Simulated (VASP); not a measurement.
OSZICAR of a VASP run on CsI (CsCl type):

### OSZICAR
```
       N       E                     dE             d eps       ncg     rms          rms(c)
DAV:   1     0.911212278613E+02    0.91121E+02   -0.61689E+03   480   0.109E+03
DAV:   2     0.194327102889E+01   -0.89178E+02   -0.82356E+02   712   0.161E+02
DAV:   3    -0.549114498652E+01   -0.74344E+01   -0.74173E+01   604   0.546E+01
DAV:   4    -0.559609450271E+01   -0.10495E+00   -0.10493E+00   576   0.812E+00
DAV:   5    -0.559752510548E+01   -0.14306E-02   -0.14305E-02   600   0.946E-01    0.156E+00
DAV:   6    -0.546664974196E+01    0.13088E+00   -0.17493E-01   544   0.193E+00    0.118E+00
DAV:   7    -0.543864387333E+01    0.28006E-01   -0.15165E-01   560   0.184E+00    0.608E-01
DAV:   8    -0.544238613983E+01   -0.37423E-02   -0.10869E-02   520   0.673E-01    0.713E-02
DAV:   9    -0.544279941399E+01   -0.41327E-03   -0.13705E-03   580   0.229E-01    0.803E-02
DAV:  10    -0.544288178810E+01   -0.82374E-04   -0.12831E-04   532   0.830E-02    0.150E-02
DAV:  11    -0.544287663591E+01    0.51522E-05   -0.41848E-05   576   0.310E-02    0.536E-03
DAV:  12    -0.544287752403E+01   -0.88813E-06   -0.42501E-06   552   0.148E-02    0.236E-03
DAV:  13    -0.544287758143E+01   -0.57397E-07   -0.11993E-07   448   0.250E-03
   1 F= -.58105971E+01 E0= -.58105971E+01  d E =-.145822E-15
```

Task: Which electronic solver shows in the log?

Result: It is blocked Davidson (ALGO = Normal, or the opening steps of other solvers). The INCAR had ALGO = Normal.

Task: Can the final energy be trusted as converged?

Result: The calculation finished and met its thresholds. It stopped with EDIFF = 1E-7, NELM = 100 (PBE GGA with D4 dispersion, plane waves, VASP's PBE PAW potentials (set 64)).

The compound is CsI in the CsCl type structure. This cell is one point of a volume scan, at 1.06 of the reference volume.
